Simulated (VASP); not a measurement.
Data:

```
CELL_PARAMETERS angstrom
      0.00000     3.21948     3.21948
      3.21948     0.00000     3.21948
      3.21948     3.21948     0.00000
ATOMIC_POSITIONS crystal
  Hf 0.75000 0.75000 0.75000
  Hf 0.50000 0.50000 0.50000
```

These are r2SCAN meta-GGA, VASP's PBE PAW potentials (set 64) (plane waves; VASP) values and carry that method's errors. Numerical set-up: 400 eV cut-off, 11×11×11 Γ-centred mesh, tetrahedra with Blöchl corrections, potentials Hf_pv, no spin polarisation.

Unless said otherwise, spin-orbit coupling is left out, though it shifts the bands of the heavy elements here.

Tabulate the total density of states (states/eV per cell) up to the Fermi level against energy (eV; zero at the valence-band maximum or, without a gap, the Fermi level).

```
E (eV) | DOS (states/eV)
    -9.92 |  0.00
    -9.34 |  0.00
    -8.76 |  0.00
    -8.28 |  0.00
    -7.71 |  0.00
    -7.13 |  0.00
    -6.55 |  0.00
    -5.97 |  0.00
    -5.50 |  0.01
    -4.92 | # 0.22
    -4.34 | ## 0.35
    -3.77 | ### 0.50
    -3.19 | ##### 0.84
    -2.71 | ##### 0.79
    -2.13 | #### 0.64
    -1.55 | ############## 2.19
    -0.98 | ###################### 3.42
    -0.50 | ######################## 3.77
     0.08 | ############################## 4.68
```
Within 2 eV below the Fermi level the largest weight inside VASP's projection spheres is Hf d.

The structure was generated: Hf was put into the diamond type (Fd-3m), which need not be its known phase. It was relaxed first, which changed the volume by +5 %.
